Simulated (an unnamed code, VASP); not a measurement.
**Cross-check of CaF2 between VASP and the unnamed code**

One calculation is typed for both programs; each brings its own data sets. How far apart do they land? The cell is taken from a series of runs on this material, whose earlier steps may have relaxed, scaled, displaced or heated it; both programs get it as it stands.

Method: plane waves, with VASP 6.6.1 beside it; HSE06, in the unnamed code.

## 1. The structure

It takes space group Fm-3m (No. 225, cubic). The conventional cell has a = 5.491 Å, b = 5.491 Å, c = 5.491 Å, α = 90.00°, β = 90.00°, γ = 90.00°. Nearest to Ca lie 8 F at 2.38 Å. Nearest to F lie 4 Ca at 2.38 Å. Farther neighbours and most contacts between anions are not listed.

## 2. The unnamed code: single point, HSE06

The unnamed code runs on its PAW soft_1 files.

A single point takes one fixed geometry, so differences don't come from the geometry; what else differs is listed under the comparison.

The input, input.yaml:

```yaml
crystal:
  lattice:
    - [0.0, 2.7456128541, 2.7456128541]
    - [2.7456128541, 0.0, 2.7456128541]
    - [2.7456128541, 2.7456128541, 0.0]
  atoms:
    - { symbol: Ca, position: [0.0, 0.0, 0.0] }
    - { symbol: F, position: [0.25, 0.25, 0.25] }
    - { symbol: F, position: [0.75, 0.75, 0.75] }
kpoints:
  mp_grid: { grid: [6, 6, 6] }
scf:
  occupations: { method: fermi_dirac, width: 0.02 }
hamiltonian:
  xc: hse06
  pseudopotentials: { kind: paw, paw: { folder: soft_1 } }
basis:
  ecutwfc: 600
output:
  forces: true
  stress: true
```

The run is started by

```
$ dft run input.yaml --threads 8 --pin off --max-ram 18432MiB --backend cpu --events-out ev --progress --plain --runs-dir out
```

Numbers of over 12 decimals in the logs are rounded to 6 here.

Log:

```text
Warning: output.stress: scf.convergence.dr2_threshold = 1e-7 eV (the SCF's general default) is looser than the 3e-10 eV advised for a printed stress (1e-10 eV for each atom of the cell: 3). What an SCF threshold leaves in a stress goes as its square root, and in the free energy as the threshold itself, and one threshold admits the most on a small cell: [figures from the program's tests cut] Set scf.convergence.dr2_threshold to 3e-10 eV or tighter. The threshold is an SCF's pass mark: one that does not reach it within its budget of iterations ends unconverged, or closes short of it on a stop that the run arms, and scf.convergence.dr2_threshold's page says what that costs each kind of run
Warning: output.stress: scf.exx.energy_threshold = 1e-6 eV is looser than the 3e-8 eV advised for a stress under a hybrid functional (1e-8 eV for each atom of the cell: 3). Every SCF of the exchange loop can meet its threshold on dr2 while the loop round them stops early: no threshold on dr2 bounds what that leaves in the stress. Set scf.exx.energy_threshold to 3e-8 eV or tighter. The threshold is the loop's pass mark: a loop that does not reach it within its budget of cycles ends unconverged, and scf.exx.energy_threshold's page has the law
Engine: dft, aarch64-unknown-linux-gnu
Pseudopotentials: kind: paw
Pseudopotential: Ca, paw, valence charge 10, recommended cutoff 420 eV (normal), soft_1/Ca.paw
Pseudopotential: F, paw, valence charge 7, recommended cutoff 420 eV (normal), soft_1/F.paw
Functional definition: HSE06
  parameter a = 0.25
  parameter omega = 0.11/bohr
  exchange = pbe_x - a*pbe_x_sr(omega) + a*exact_x_sr(omega)
  correlation = pbe_c
Crystal: 3 atoms, lattice volume = 41.395 Å³
Basis set: ecut = 600 eV, 1411 PW (Γ), exchange–correlation on 64×64×64 points (8 copies of the dense FFT grid, shifted against one another)
Bands: 16, of which v1, the nominal top of the filled ones, is band 12 counted from 1 (11 counted from 0)
Symmetry: 48 space group operations
Space group: Fm-3m (ITA 225), of the structure as read, at distance tolerance 3.5e-5 Å
k-points: 16 of 216
Non-local potential: Ca, projectors of the file, l = 0: 3, l = 1: 2, l = 2: 2
Non-local potential: F, projectors of the file, l = 0: 2, l = 1: 2, l = 2: 1
PAW form: soft (Blöchl's): semilocal exchange-correlation on the pseudo side does not see the compensation charge
PAW frozen core: Ca, regenerated for the run's functional, and the local potential with it (the file was generated under x = pbe(κ = 0.804, μ = 0.219515), c = pbe(β = 0.066725))
PAW frozen core: F, regenerated for the run's functional, and the local potential with it (the file was generated under x = pbe(κ = 0.804, μ = 0.219515), c = pbe(β = 0.066725))
PAW one-centre angular grid: Ca, 110 points (default); XC on 64 Gauss nodes
PAW one-centre angular grid: F, 110 points (default); XC on 64 Gauss nodes
Initial density: superposition of atomic densities (chi_scale 0.1, normalization cell, long waves kept (reshape's long-wave potential 0.00 eV rms))
Initial wavefunctions: pseudopotential atomic-orbital guess
Functional: x = pbe(κ = 0.804, μ = 0.219515), c = pbe(β = 0.066725), warm-up for x = pbe(κ = 0.804, μ = 0.219515) + 0.25 (exact − pbe) at short range (hse, ω = 0.207870 Å⁻¹), c = pbe(β = 0.066725); HSE06 as pw.x's `hse` composes it (authors' and Libxc's form: `xc: wpbeh`)
SCF iter   1: F=—  HF=-3442.784188 eV  |F-HF|=—  |Δ(HF+E_count)|=         —  Δρ=1.58e-1  dr2=1.01e1  ethr=1.00e-1  ⟨swp⟩=6.2  Hψ=959  notcnv=0
preconditioner: auto → none  [insulator: Δε(μ)=4.169 eV  Ē_g=15.726 eV  σ=0.020 eV  W_gap=1.00  n_scr=14 (ndim 8)  ℏωp=27.1 eV  f_vac=0.000  D(μ)=0.00/eV (n_scr^D=0)]
iter 2 solved again at ethr=1.52e-3 eV; its pass at ethr=4.21e-2 eV (dr2=3.65e-1 eV) is discarded
SCF iter   2: F=—  HF=-3439.862067 eV  |F-HF|=—  |Δ(HF+E_count)|=    2.92e0  Δρ=3.96e-2  dr2=3.71e-1  ethr=1.52e-3  ⟨swp⟩=2.8  Hψ=1330  notcnv=0
SCF iter   3: F=—  HF=-3439.804671 eV  |F-HF|=—  |Δ(HF+E_count)|=   5.74e-2  Δρ=9.63e-3  dr2=2.36e-2  ethr=1.52e-3  ⟨swp⟩=3.2  Hψ=617  notcnv=0
SCF iter   4: F=-3439.825857 eV  HF=-3439.823967 eV  |F-HF|=1.89e-3  |Δ(HF+E_count)|=   1.93e-2  Δρ=2.99e-3  dr2=2.57e-3  ethr=9.83e-5  ⟨swp⟩=4.5  Hψ=632  notcnv=0  defer=2
SCF 1 stopped early in 4 iterations: F = -3439.825857 eV  dr2 = 2.57e-3
  greatest PAW one-centre occupation: 0.995 electrons in one spin orbital (limit 2), on the Ca atom at site 0 (counted from 0), in its partial waves of l = 0
Initial density: handed on by an earlier stage of this run
Initial wavefunctions: those handed on with the density
Functional: x = pbe(κ = 0.804, μ = 0.219515) + 0.25 (exact − pbe) at short range (hse, ω = 0.207870 Å⁻¹), c = pbe(β = 0.066725); HSE06 as pw.x's `hse` composes it (authors' and Libxc's form: `xc: wpbeh`)
Exchange kernel: α = 0.2500, screened, ω = 0.2079 Å⁻¹, Wigner–Seitz truncation, v(0) = 1046.4767 eV·Å³, q-mesh 6×6×6, nearest image of the exchange supercell L = 23.30 Å, pair-density grid 18×18×18, without the augmentation charges, whose exchange is taken in its separable form by FFT convolution over the k-point mesh (sized by the pseudopotential files, 27×27×27 at the most), smooth part of the exact exchange by density-matrix convolution
Frozen-core exchange: fock
SCF iter   1: F=—  HF=-3440.384503 eV  |F-HF|=—  |Δ(HF+E_count)|=         —  Δρ=1.06e-2  dr2=5.56e-2  ethr=1.07e-4  ⟨swp⟩=5.1  Hψ=1006  notcnv=0
preconditioner: auto → none  [insulator: Δε(μ)=9.391 eV  Ē_g=21.555 eV  σ=0.020 eV  W_gap=1.00  n_scr=14 (ndim 8)  ℏωp=27.1 eV  f_vac=0.104  D(μ)=0.00/eV (n_scr^D=0)]
SCF iter   2: F=—  HF=-3440.371549 eV  |F-HF|=—  |Δ(HF+E_count)|=   1.30e-2  Δρ=3.72e-3  dr2=4.99e-3  ethr=1.07e-4  ⟨swp⟩=4.1  Hψ=746  notcnv=0
SCF iter   3: F=—  HF=-3440.379297 eV  |F-HF|=—  |Δ(HF+E_count)|=   7.75e-3  Δρ=5.01e-4  dr2=5.77e-5  ethr=1.75e-5  ⟨swp⟩=4.1  Hψ=698  notcnv=0  defer=1
SCF iter   4: F=—  HF=-3440.379293 eV  |F-HF|=—  |Δ(HF+E_count)|=   4.84e-6  Δρ=2.05e-4  dr2=1.49e-5  ethr=2.23e-7  ⟨swp⟩=3.4  Hψ=601  notcnv=0
SCF iter   5: F=-3440.379280 eV  HF=-3440.379289 eV  |F-HF|=8.89e-6  |Δ(HF+E_count)|=   3.42e-6  Δρ=3.63e-5  dr2=4.36e-6  ethr=4.52e-8  ⟨swp⟩=3.1  Hψ=547  notcnv=0
SCF 2 stopped early in 5 iterations: F = -3440.379280 eV  dr2 = 4.36e-6
  greatest PAW one-centre occupation: 0.996 electrons in one spin orbital (limit 2), on the Ca atom at site 0 (counted from 0), in its partial waves of l = 0
hybrid outer 1: dexx = +9.952e-3 eV, tail = 2.08e-5 eV
Exchange kernel: α = 0.2500, screened, ω = 0.2079 Å⁻¹, Wigner–Seitz truncation, v(0) = 1046.4767 eV·Å³, q-mesh 6×6×6, nearest image of the exchange supercell L = 23.30 Å, pair-density grid 18×18×18, without the augmentation charges, whose exchange is taken in its separable form by FFT convolution over the k-point mesh (sized by the pseudopotential files, 27×27×27 at the most), smooth part of the exact exchange by density-matrix convolution
Frozen-core exchange: fock
SCF iter   1: F=—  HF=-3440.379470 eV  |F-HF|=—  |Δ(HF+E_count)|=         —  Δρ=1.67e-4  dr2=3.43e-6  ethr=4.33e-7  ⟨swp⟩=5.0  Hψ=748  notcnv=0
preconditioner: auto → none  [insulator: Δε(μ)=9.263 eV  Ē_g=21.385 eV  σ=0.020 eV  W_gap=1.00  n_scr=14 (ndim 8)  ℏωp=27.1 eV  f_vac=0.132  D(μ)=0.00/eV (n_scr^D=0)]
SCF iter   2: F=—  HF=-3440.379469 eV  |F-HF|=—  |Δ(HF+E_count)|=   1.00e-6  Δρ=3.19e-5  dr2=3.35e-7  ethr=1.42e-8  ⟨swp⟩=3.4  Hψ=550  notcnv=0
SCF iter   3: F=—  HF=-3440.379469 eV  |F-HF|=—  |Δ(HF+E_count)|=   7.12e-8  Δρ=9.28e-6  dr2=7.70e-8  ethr=1.27e-9  ⟨swp⟩=4.0  Hψ=633  notcnv=0
SCF iter   4: F=—  HF=-3440.379470 eV  |F-HF|=—  |Δ(HF+E_count)|=   1.00e-6  Δρ=6.81e-6  dr2=2.18e-8  ethr=1.22e-10  ⟨swp⟩=5.0  Hψ=895  notcnv=0
SCF iter   5: F=-3440.379470 eV  HF=-3440.379470 eV  |F-HF|=3.74e-9  |Δ(HF+E_count)|=   7.69e-9  Δρ=2.93e-6  dr2=6.30e-9  ethr=8.99e-11  ⟨swp⟩=2.0  Hψ=452  notcnv=0
SCF 3 converged in 5 iterations: F = -3440.379470 eV  dr2 = 6.30e-9
  Residual-converged pass: ⟨swp⟩=2.9  Hψ=567  notcnv=0  max |occ|·‖R‖ = 2.4e-6 eV (tolerance 2.4e-6 eV)  dr2=6.16e-9  dr2_onsite=1.63e-10  max |Δocc| = 0.0e0
hybrid outer 2: dexx = +1.240e-6 eV, tail = 1.73e-8 eV, Δε = 1.69e-3 eV (about 4.80e-5 eV left of the loop's levels)
hybrid SCF converged: 2 outer / 10 inner (+4 warm-up), last move |dexx| = 1.24e-6 eV, tail = 1.73e-8 eV
Stability not checked: this state was not tested for a lower state beside it, because the functional holds exact exchange (a hybrid, or Hartree-Fock), whose exchange loop this test does not read (fock_operator; see scf.lower_state_search)
Free energy (F): -3440.379470 eV
Frozen-core exchange: fock
Harris-Foulkes:  -3440.379470 eV  (|F-HF|=3.74e-9)
Internal energy: -3440.379470 eV  (E = F + TS)
E sigma→0 (E₀):  -3440.379470 eV
Fermi energy:    6.215666 eV
--- Per-component energies (eV) ---
  E_band       = -243.140672
  E_kinetic    = 655.366389
  E_local      = -1815.967330  (includes V_loc(G=0)·N_el)
  E_nonlocal   = 260.675918
  E_hartree    = 645.245904
  E_xc         = -227.230136
  E_vxc        = -284.905019  (∫ρ·V_xc dr)
  E_exx        = -82.392246  (= α·E_x^exact, valence–valence)
  E_paw        = -1251.168652  (= ΣΔE_a)
  E_vpaw       = -184.016772  (= ΣTr[D̂ρ^β])
  E_aug_tail   = 0.000347  (compensation charges beyond the density's cutoff)
  E_ewald      = -1624.697041
  E_core_change = -0.212621  (= ΣΔE_core)
  E_smearing   = -0.000000  (= −TS)
  E_closure    = -0.000002  (closes the sum)
  Σ components = -3440.379470   (vs F -3440.379470, Δ=0.00e0)
--- Forces (eV/Å), atoms counted from 1 ---
  atom   1  Ca    -0.00000000     0.00000000     0.00000000
  atom   2  F     -0.00000000     0.00000000    -0.00000000
  atom   3  F     -0.00000000    -0.00000000    -0.00000000
  max |Σ_I F_I| component: 8.10e-18 eV/Å
--- Stress (GPa, compression-positive) ---
       -1.035194       0.000000       0.000000
        0.000000      -1.035194       0.000000
        0.000000       0.000000      -1.035194
  P = ⅓ Tr σ = -1.0352 GPa (-10.352 kbar)
--- Band table (eV; the first three rows and the last of 16) ---
  k-point 0: bands = [... 8 lower, -0.5688, 1.3056, 1.3056, 1.3056, 10.8354, 13.3103]
  k-point 1: bands = [... 8 lower, -0.3537, 1.0144, 1.1822, 1.1822, 11.5148, 13.3613]
  k-point 2: bands = [... 8 lower, 0.0624, 0.5162, 0.8967, 0.8967, 12.8519, 13.4685]
  k-point 15: bands = [... 8 lower, 0.1682, 0.8462, 1.2751, 1.5077, 12.2233, 13.8431]
  guard bands above this table: 2 of the run's 16 bands. The solve was not asked for them (output.publish_guard_bands: true or output.eigenvalues: true publishes all)
```

Together with a second run for the bands (not shown), it took 2.8 min on 8 threads of Arm Neoverse V1, shared host.

The run ends at a pressure of -1.04 GPa.

(Continued in part 2 of 2.)

[Lines on the potential files, build, host, timing and source positions are cut from VASP's logs without a mark.]

[Logs are printed without paths, hosts, clocks, repeated set-up lines and the standing remarks that a program may print on its own settings, such as how far it seeks lower states.]

[Hosts, paths, dates, database ids (printed as entryN), source tags and the programs' standing remarks are cut or masked in the printed files.]

[VASP runs that did not converge can be left out without a line of their own.]
